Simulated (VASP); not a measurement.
NbSiAu, 12 atoms in the cell. The typed cell holds 12 atoms: a = 6.712 Å, b = 3.945 Å, c = 7.589 Å, α = 88.97°, β = 89.65°, γ = 90.11°. The cell was built by a generator and needn't be a form met in nature.

* Program: VASP 6.6.1
* Task: single point
* Functional: PBE
* Potentials or basis: VASP PAW PBE potentials, release 64 (Au, Si, Nb_sv)
* Cutoff: 520 eV
* k mesh: 3 × 5 × 3
* Occupations: fermi-dirac, width 0.1 eV
* Spin: no spin polarisation
* Dipole correction: no
* Further INCAR settings: ALGO = Fast; EDIFF = 1e-07; NBANDS = 68

Potentials or basis: VASP PAW PBE potentials, release 64 (Au, Si, Nb_sv).

Command:

```bash
$ cat potpaw_PBE.64/Au/POTCAR potpaw_PBE.64/Si/POTCAR potpaw_PBE.64/Nb_sv/POTCAR > POTCAR
$ mpirun -np 1 vasp_std > vasp.out
```

Hardware: 1 thread of Intel(R) Xeon(R) Platinum 8488C (Sapphire Rapids), on a shared host.

Question: How long does it take, and how much memory?

Answer: Wall time 23 min on 1 thread of Intel(R) Xeon(R) Platinum 8488C (Sapphire Rapids), with other jobs on the host, peak memory 0.45 GiB. Counts: scf iterations 49, k points 23.
